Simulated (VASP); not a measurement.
A convergence study with VASP on Au (fcc): one setting is varied, all else stays as given below, so the limit is that of these other settings.

```xyz
1
Lattice="0.0000 2.0400 2.0400 2.0400 0.0000 2.0400 2.0400 2.0400 0.0000" Properties=species:S:1:pos:R:3 pbc="T T T"
Au     0.0000     0.0000     0.0000
```

The numbers are results of LDA (Ceperley-Alder, Perdew-Zunger), VASP's LDA PAW potentials (set 64) (plane waves; VASP 6.6.1), not measurements. The tightest run used: 550 eV cut-off, 21×21×21 Monkhorst-Pack mesh, first-order Methfessel-Paxton smearing of 0.10 eV, potentials Au.

| setting | E (eV/atom) | pressure (GPa) | irreducible k-points |
|---|---|---|---|
| 1×1×1 mesh | -15.1844 | -97.72 | 1 |
| 2×2×2 mesh | -3.7360 | 3.47 | 2 |
| 3×3×3 mesh | -4.8293 | -9.93 | 4 |
| 4×4×4 mesh | -4.3733 | -1.78 | 10 |
| 5×5×5 mesh | -4.5491 | -4.34 | 10 |
| 6×6×6 mesh | -4.4217 | -3.45 | 28 |
| 7×7×7 mesh | -4.4934 | -4.09 | 20 |
| 8×8×8 mesh | -4.4421 | -4.09 | 60 |
| 9×9×9 mesh | -4.4655 | -3.94 | 35 |
| 10×10×10 mesh | -4.4429 | -3.91 | 110 |

Task: These are the cheaper rows. Estimate the results at 21×21×21 mesh, and how far the last row shown lies from them.

Result: 
```csv
quantity,tightest run,last row shown is off by
E (eV/atom),-4.4395,-0.0034
pressure (GPa),-4.05,0.14
```

The compound is Au in the fcc structure. The cell was not relaxed at this level.
